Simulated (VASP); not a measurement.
SiC (4h): the PBEsol mean ε∞ (DFPT) against the volume, with shape and ions relaxed at each volume; PBEsol's own equilibrium is at 10.351 Å³/atom. VASP (PAW), 520 eV cut-off, 10×10×3 Γ-centred mesh, Gaussian smearing of 0.010 eV, potentials Si C.  Fit the value as a straight line in ln V.

```json
[
 {"V (Å³/atom)": "9.109", "PBEsol mean ε∞ (DFPT)": "6.98"},
 {"V (Å³/atom)": "9.419", "PBEsol mean ε∞ (DFPT)": "7.03"},
 {"V (Å³/atom)": "9.73", "PBEsol mean ε∞ (DFPT)": "7.09"},
 {"V (Å³/atom)": "10.04", "PBEsol mean ε∞ (DFPT)": "7.16"},
 {"V (Å³/atom)": "10.351", "PBEsol mean ε∞ (DFPT)": "7.23"},
 {"V (Å³/atom)": "10.661", "PBEsol mean ε∞ (DFPT)": "7.31"}
]
```

Question: Fit the rows as the text says and predict the value at 10.972.

Answer: The slope against ln V is 2.10. The line misses the rows by up to 0.02 and gives 7.36 at 10.972. The run gave 7.40, +0.04 from the line.

Left out are failed runs and those whose mesh is unfit for this quantity.

The compound is SiC in the 4h structure.
